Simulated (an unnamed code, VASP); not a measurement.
**Ba2FeMoO6: VASP beside the unnamed code**

Aim: how closely do two programs agree when they are given the same cell, functional and k mesh? The cell is taken from a series of VASP runs on this material, whose earlier steps may have relaxed, scaled or displaced it; both programs get it as it stands.

Calculated with the unnamed code; plane waves, with VASP 6.6.1 beside it; single point at PBEsol, DFT+U.

### 1. The structure

The structure is cubic, space group Fm-3m (No. 225). The conventional cell has a = 8.069 Å, b = 8.069 Å, c = 8.069 Å, α = 90.00°, β = 90.00°, γ = 90.00°. Nearest to Ba lie 12 O at 2.85 Å. Fe has 6 O at 2.07 Å nearest. Nearest to Mo lie 6 O at 1.96 Å. O has 1 Mo at 1.96 Å and 1 Fe at 2.07 Å and 4 Ba at 2.85 Å nearest. Farther neighbours and most contacts between anions are not listed.

### 2. The unnamed code: single point, PBEsol, DFT+U

The unnamed code runs on its default PAW (the set named soft_2) files.

A single point gives forces, pressure and levels at one fixed geometry, so differences don't come from the geometry; what else differs is listed under the comparison.

Contents of input.yaml:

```yaml
crystal:
  lattice:
    - [0.0, 4.0345, 4.0345]
    - [4.0345, 0.0, 4.0345]
    - [8.069, 8.069, 0.0]
  atoms:
    - { symbol: Ba, position: [0.25, 0.25, 0.125] }
    - { symbol: Ba, position: [0.25, 0.25, 0.625] }
    - { symbol: Ba, position: [0.75, 0.75, 0.375] }
    - { symbol: Ba, position: [0.75, 0.75, 0.875] }
    - { symbol: Fe, position: [0.5, 0.5, 0.25], spin: 4.0 }
    - { symbol: Fe, position: [0.5, 0.5, 0.75], spin: -4.0 }
    - { symbol: Mo, position: [0.0, 0.0, 0.0], spin: 2.0 }
    - { symbol: Mo, position: [0.0, 0.0, 0.5], spin: -2.0 }
    - { symbol: O, position: [0.7568, 0.2432, 0.1216] }
    - { symbol: O, position: [0.7568, 0.2432, 0.6216] }
    - { symbol: O, position: [0.2432, 0.7568, 0.1216] }
    - { symbol: O, position: [0.2432, 0.7568, 0.6216] }
    - { symbol: O, position: [0.2432, 0.7568, 0.3784] }
    - { symbol: O, position: [0.2432, 0.7568, 0.8784] }
    - { symbol: O, position: [0.7568, 0.2432, 0.3784] }
    - { symbol: O, position: [0.7568, 0.2432, 0.8784] }
    - { symbol: O, position: [0.2432, 0.2432, 0.3784] }
    - { symbol: O, position: [0.2432, 0.2432, 0.8784] }
    - { symbol: O, position: [0.7568, 0.7568, 0.1216] }
    - { symbol: O, position: [0.7568, 0.7568, 0.6216] }
hamiltonian:
  xc: pbesol
  pseudopotentials: { kind: paw }
  hubbard:
    sites:
      - { species: Fe, l: d, u_eff: 4.5 }
      - { species: Mo, l: d, u_eff: 2.0 }
magnetization:
  spin_polarized: true
kpoints:
  mp_grid: { grid: [8, 8, 4] }
scf:
  occupations: { method: fermi_dirac, width: 0.05 }
  n_extra_bands: 17
output:
  forces: true
  stress: true
  eigenvalues: true
```

The run is started by

```console
$ dft run input.yaml --threads 8 --pin off --max-ram 18432MiB --backend cpu --events-out ev --progress --plain --runs-dir out
```

Numbers of over 12 decimals in the logs are rounded to 6 here.

The log of the run:

```text
Ba: projections on atomic orbitals take those of the free atom [Kr 4d10] 5s2 5p6 6s2, of charge +0.00 (hamiltonian.pseudopotentials.projection_atoms); the dataset's partial waves leave at most 9.7e-6 of an orbital's norm unspanned inside its sphere
Fe: projections on atomic orbitals take those of the free atom [Ne] 3s2 3p6 3d6 4s2, of charge +0.00 (hamiltonian.pseudopotentials.projection_atoms); the dataset's partial waves leave at most 1.1e-6 of an orbital's norm unspanned inside its sphere
Mo: projections on atomic orbitals take those of the free atom [Ar 3d10] 4s2 4p6 4d5 5s1, of charge +0.00 (hamiltonian.pseudopotentials.projection_atoms); the dataset's partial waves leave at most 6.0e-6 of an orbital's norm unspanned inside its sphere
O: projections on atomic orbitals take those of the free atom [He] 2s2 2p4, of charge +0.00 (hamiltonian.pseudopotentials.projection_atoms); the dataset's partial waves leave at most 1.9e-8 of an orbital's norm unspanned inside its sphere
scf.n_extra_bands = 17 over 86 filled bands (N_el = 172.0): the run solves 103 bands
Engine: dft, aarch64-unknown-linux-gnu
Pseudopotentials: kind: paw
Pseudopotential: Ba, paw, valence charge 10, recommended cutoff 420 eV (normal), Ba.paw
Pseudopotential: Fe, paw, valence charge 16, recommended cutoff 420 eV (normal), Fe.paw
Pseudopotential: Mo, paw, valence charge 14, recommended cutoff 420 eV (normal), Mo.paw
Pseudopotential: O, paw, valence charge 6, recommended cutoff 420 eV (normal), O.paw
Functional definition: PBEsol
  exchange = pbesol_x
  correlation = pbesol_c
Crystal: 20 atoms, lattice volume = 262.681 Å³
Basis set: ecut = 420 eV, 5173 PW (Γ), exchange–correlation on 80×80×160 points (8 copies of the dense FFT grid, shifted against one another)
Bands: 103, of which v1, the nominal top of the filled ones, is band 86 counted from 1 (85 counted from 0)
Symmetry: 6 space group operations
Space group: R3m (ITA 160), of the structure as read, at distance tolerance 6.4e-5 Å
Magnetic group: BNS 160.68 (UNI 1298), of the structure as read, at distance tolerance 6.4e-5 Å
k-points: 35 of 256 (time reversal used)
Non-local potential: Ba, projectors of the file, l = 0: 3, l = 1: 2, l = 2: 2, l = 3: 2
Non-local potential: Fe, projectors of the file, l = 0: 3, l = 1: 2, l = 2: 3, l = 3: 1
Non-local potential: Mo, projectors of the file, l = 0: 3, l = 1: 2, l = 2: 2, l = 3: 1
Non-local potential: O, projectors of the file, l = 0: 2, l = 1: 2, l = 2: 1
PAW form: soft (Blöchl's): semilocal exchange-correlation on the pseudo side does not see the compensation charge
PAW frozen core: Ba, regenerated for the run's functional, and the local potential with it (the file was generated under x = pbe(κ = 0.804, μ = 0.219515), c = pbe(β = 0.066725))
PAW frozen core: Fe, regenerated for the run's functional, and the local potential with it (the file was generated under x = pbe(κ = 0.804, μ = 0.219515), c = pbe(β = 0.066725))
PAW frozen core: Mo, regenerated for the run's functional, and the local potential with it (the file was generated under x = pbe(κ = 0.804, μ = 0.219515), c = pbe(β = 0.066725))
PAW frozen core: O, regenerated for the run's functional, and the local potential with it (the file was generated under x = pbe(κ = 0.804, μ = 0.219515), c = pbe(β = 0.066725))
PAW one-centre angular grid: Ba, 194 points (default); XC on 64 Gauss nodes
PAW one-centre angular grid: Fe, 590 points (default); XC on 64 Gauss nodes
PAW one-centre angular grid: Mo, 590 points (default); XC on 64 Gauss nodes
PAW one-centre angular grid: O, 110 points (default); XC on 64 Gauss nodes
Initial density: superposition of atomic densities (chi_scale 0.1, normalization cell, long waves kept (reshape's long-wave potential 0.00 eV rms))
Starting moments: Σ|m| = 12 μB on 4 of 20 sites
Starting magnetic order: antiferromagnet; a translation exchanges its spin sublattices: spin-degenerate at every k-point
Initial wavefunctions: pseudopotential atomic-orbital guess
Functional: x = pbesol(κ = 0.804, μ = 0.123457), c = pbesol(β = 0.046)
SCF iter   1: F=—  HF=-48895.675303 eV  |F-HF|=—  |Δ(HF+E_count)|=         —  Δρ=7.41e-2 (↑7.41e-2 ↓7.41e-2)  dr2=8.44e1  dr2_m=3.61e0  M=0.000 μB ∫|m|=8.115 μB  β_m=0.30  ethr=3.10e-3  ⟨swp⟩=7.1  Hψ=14933  notcnv=0  defer=107
preconditioner: auto → Kerker (q_TF=auto, 2.542 Å⁻¹)  [metal: Δε(μ)=0.058 eV  Ē_g=11.484 eV  σ=0.050 eV  W_gap=0.26  n_scr=60 (ndim 8)  ℏωp=26.3 eV  f_vac=0.000  D(μ)=12.68/eV (n_scr^D=110)]
spin=Collinear: Kerker preconditioning applied to the charge; magnetization (m = ρ↑ − ρ↓) channel mixes plain (no charge-response kernel on spin).
SCF iter   2: F=—  HF=-48886.171211 eV  |F-HF|=—  |Δ(HF+E_count)|=    9.50e0  Δρ=4.20e-2 (↑4.20e-2 ↓4.20e-2)  dr2=2.96e1  dr2_m=1.52e0  M=0.000 μB ∫|m|=8.924 μB  β_m=0.30  ethr=3.10e-3  ⟨swp⟩=4.4  Hψ=7999  notcnv=0  defer=262
SCF iter   3: F=—  HF=-48881.939613 eV  |F-HF|=—  |Δ(HF+E_count)|=    4.23e0  Δρ=3.45e-2 (↑3.45e-2 ↓3.45e-2)  dr2=6.92e0  dr2_m=1.58e0  M=0.000 μB ∫|m|=10.777 μB  β_m=0.30  ethr=3.10e-3  ⟨swp⟩=4.7  Hψ=9497  notcnv=0  defer=205
[...]
SCF iter  23: F=—  HF=-48881.057612 eV  |F-HF|=—  |Δ(HF+E_count)|=   1.28e-3  Δρ=1.35e-4 (↑1.35e-4 ↓1.24e-4)  dr2=6.39e-5  dr2_m=2.08e-5  M=-0.001 μB ∫|m|=8.986 μB  β_m=0.75  ethr=2.00e-7  ⟨swp⟩=2.7  Hψ=13632  notcnv=0  defer=291
SCF iter  24: F=—  HF=-48881.058065 eV  |F-HF|=—  |Δ(HF+E_count)|=   4.52e-4  Δρ=8.17e-5 (↑7.69e-5 ↓8.17e-5)  dr2=5.11e-5  dr2_m=2.81e-6  M=-0.001 μB ∫|m|=8.978 μB  β_m=0.59  ethr=3.72e-8  ⟨swp⟩=2.1  Hψ=13205  notcnv=0  defer=291
SCF iter  25: F=—  HF=-48881.058061 eV  |F-HF|=—  |Δ(HF+E_count)|=   3.32e-6  Δρ=7.64e-5 (↑7.64e-5 ↓4.51e-5)  dr2=3.78e-5  dr2_m=3.44e-6  M=0.002 μB ∫|m|=8.978 μB  β_m=0.44  ethr=2.97e-8  ⟨swp⟩=2.0  Hψ=9806  notcnv=0  defer=291
SCF iter  26: F=—  HF=-48881.058062 eV  |F-HF|=—  |Δ(HF+E_count)|=   1.81e-7  Δρ=2.30e-5 (↑2.02e-5 ↓2.30e-5)  dr2=2.74e-6  dr2_m=6.92e-7  M=0.000 μB ∫|m|=8.979 μB  β_m=0.50  ethr=2.20e-8  ⟨swp⟩=1.9  Hψ=8607  notcnv=0  defer=291
SCF iter  27: F=—  HF=-48881.058062 eV  |F-HF|=—  |Δ(HF+E_count)|=   7.50e-7  Δρ=9.74e-6 (↑9.74e-6 ↓8.13e-6)  dr2=4.70e-7  dr2_m=7.88e-8  M=-0.000 μB ∫|m|=8.979 μB  β_m=0.49  ethr=1.60e-9  ⟨swp⟩=2.0  Hψ=12911  notcnv=0  defer=291
SCF iter  28: F=—  HF=-48881.058062 eV  |F-HF|=—  |Δ(HF+E_count)|=   4.32e-8  Δρ=6.54e-6 (↑6.54e-6 ↓5.59e-6)  dr2=1.96e-7  dr2_m=5.64e-8  M=-0.000 μB ∫|m|=8.979 μB  β_m=0.57  ethr=2.73e-10  ⟨swp⟩=2.0  Hψ=10575  notcnv=0  defer=291
SCF iter  29: F=—  HF=-48881.058063 eV  |F-HF|=—  |Δ(HF+E_count)|=   1.01e-7  Δρ=4.62e-6 (↑2.82e-6 ↓4.62e-6)  dr2=1.11e-7  dr2_m=1.80e-8  M=0.000 μB ∫|m|=8.979 μB  β_m=0.59  ethr=5.81e-11  ⟨swp⟩=3.7  Hψ=19023  notcnv=0
SCF iter  30: F=-48881.058062 eV  HF=-48881.058063 eV  |F-HF|=6.73e-8  |Δ(HF+E_count)|=   2.71e-8  Δρ=3.85e-6 (↑3.85e-6 ↓1.28e-6)  dr2=8.20e-8  dr2_m=8.74e-9  M=0.000 μB ∫|m|=8.979 μB  ethr=5.81e-11  ⟨swp⟩=2.7  Hψ=14870  notcnv=0
SCF 5 converged in 30 iterations: F = -48881.058062 eV  dr2 = 8.20e-8
  greatest PAW one-centre occupation: 1.003 electrons in one spin orbital (limit 2), on the Fe atom at site 4 (counted from 0), in its partial waves of l = 1
SCF converged after 2 iterations
Stability not told: the SCF's own minimisation came to no verdict on its close; the lowest value that the minimisation read is 2.1e-2 (residual 1.5e-3): no lower mode is shown, and none is ruled out
Magnetization: 0.0000 μB (86.0000 up, 86.0000 down)
Absolute magnetization: 8.0908 μB (∫|ρ↑−ρ↓|, with the PAW one-centre terms)
Spin contamination: 4.0941 ħ² per cell (⟨S²⟩ above its minimum at these occupations)
Per-site moments (μB) at R_I (Å): [(-0.000584619, 1.177007), (0.0005957, 1.177007), (-0.000584619, 1.177007), (0.0005957, 1.177007), (3.441890, 0.854749), (-3.442793, 0.854749), (0.000462874, 0.809482), (0.000462874, 0.809482), (0.025849, 0.809482), (-0.033558, 0.809482), (0.031207, 0.809482), (-0.027567, 0.809482), (0.025849, 0.809482), (-0.033558, 0.809482), (0.031207, 0.809482), (-0.027567, 0.809482), (0.031207, 0.809482), (-0.027567, 0.809482), (0.031207, 0.809482), (-0.027567, 0.809482)]
Free energy (F): -48881.780004 eV
Harris-Foulkes:  -48881.780004 eV  (|F-HF|=4.73e-10)
Internal energy: -48881.779919 eV  (E = F + TS)
E sigma→0 (E₀):  -48881.779962 eV
Entropy (-TS):   -0.000085 eV (-0.004 meV/atom)
Fermi energy:    12.193696 eV
--- Per-component energies (eV) ---
  E_band       = -854.204043
  E_kinetic    = 4327.585768
  E_local      = -13206.242754  (includes V_loc(G=0)·N_el)
  E_nonlocal   = 1556.932449
  E_hartree    = 5187.661809
  E_xc         = -2139.376781
  E_vxc        = -2422.387296  (∫ρ·V_xc dr)
  E_hubbard    = 6.877834  (on-site DFT+U / exact-exchange correction)
  E_vhub       = -22.424832  (the Hubbard potential's part of the band-sum identity)
  E_paw        = -31349.281039  (= ΣΔE_a)
  E_vpaw       = -1463.019386  (= ΣTr[D̂ρ^β])
  E_aug_tail   = 0.030145  (compensation charges beyond the density's cutoff)
  E_ewald      = -13267.773539
  E_core_change = 1.806189  (= ΣΔE_core)
  E_smearing   = -0.000085  (= −TS)
  E_closure    = -0.000000  (closes the sum)
  Σ components = -48881.780004   (vs F -48881.780004, Δ=0.00e0)
--- Forces (eV/Å), atoms counted from 1 ---
  atom   1  Ba     0.06124821     0.00596085    -0.00596085
  atom   2  Ba    -0.00751587     0.03961605    -0.03961605
  atom   3  Ba    -0.06124820    -0.00596085     0.00596085
  atom   4  Ba     0.00751588    -0.03961605     0.03961605
  atom   5  Fe     0.00000001     0.00000000    -0.00000000
  atom   6  Fe     0.00000000     0.00000001    -0.00000001
  atom   7  Mo     0.32077457    -0.15983536     0.15983536
  atom   8  Mo    -0.32077456     0.15983538    -0.15983538
  atom   9  O     -1.57134386     0.00189409    -0.00189409
  atom  10  O     -1.15922085    -0.02375148     0.02375148
  atom  11  O     -0.01276067    -1.28459803     0.01804684
  atom  12  O     -0.00318960    -1.48630605     0.00810355
  atom  13  O      1.57134386    -0.00189409     0.00189409
  atom  14  O      1.15922085     0.02375148    -0.02375148
  atom  15  O      0.01276067     1.28459803    -0.01804684
  atom  16  O      0.00318960     1.48630605    -0.00810355
  atom  17  O      0.01276067     0.01804684    -1.28459803
  atom  18  O      0.00318960     0.00810355    -1.48630605
  atom  19  O     -0.01276067    -0.01804684     1.28459803
  atom  20  O     -0.00318960    -0.00810355     1.48630605
  max |Σ_I F_I| component: 2.77e-8 eV/Å
--- Stress (GPa, compression-positive) ---
       -2.076175       0.338976      -0.338976
        0.338980      -1.970468      -0.390805
       -0.338980      -0.390805      -1.970468
  P = ⅓ Tr σ = -2.0057 GPa (-20.057 kbar)
--- Band table (eV; the first three rows and the last of 156) ---
  k-point 0 ↑: bands = [... 82 lower, 10.3614, 10.5731, 10.6516, 11.2092, 12.7322, 12.8072, 12.9224, 12.9960, ... 13 higher]
  k-point 1 ↑: bands = [... 82 lower, 10.3162, 10.6852, 10.7837, 11.2156, 12.6933, 12.7932, 12.9569, 13.0105, ... 13 higher]
  k-point 2 ↑: bands = [... 82 lower, 10.2039, 10.7691, 10.8858, 11.2198, 12.6628, 12.7814, 12.9834, 13.0267, ... 13 higher]
  k-point 77 ↓: bands = [... 82 lower, 10.1229, 10.4263, 10.8758, 11.5367, 12.9104, 13.0099, 13.0181, 13.1241, ... 13 higher]
Occupation matrices written to <dir>
```

It took 25 min on 8 threads of Arm Neoverse N1, shared host; peak memory 10 GiB; 3.3 h of CPU time.

The run ends at a pressure of -2.01 GPa, with forces up to 1.6 eV/Å.

[end of part 1 of 2]

[Lines on the potential files, build, host, timing and source positions are cut from VASP's logs without a mark.]

[Logs are printed without paths, hosts, clocks, repeated set-up lines and the standing remarks that a program may print on its own settings, such as how far it seeks lower states.]

[Hosts, paths, dates, database ids (printed as entryN), source tags and the programs' standing remarks are cut or masked in the printed files.]
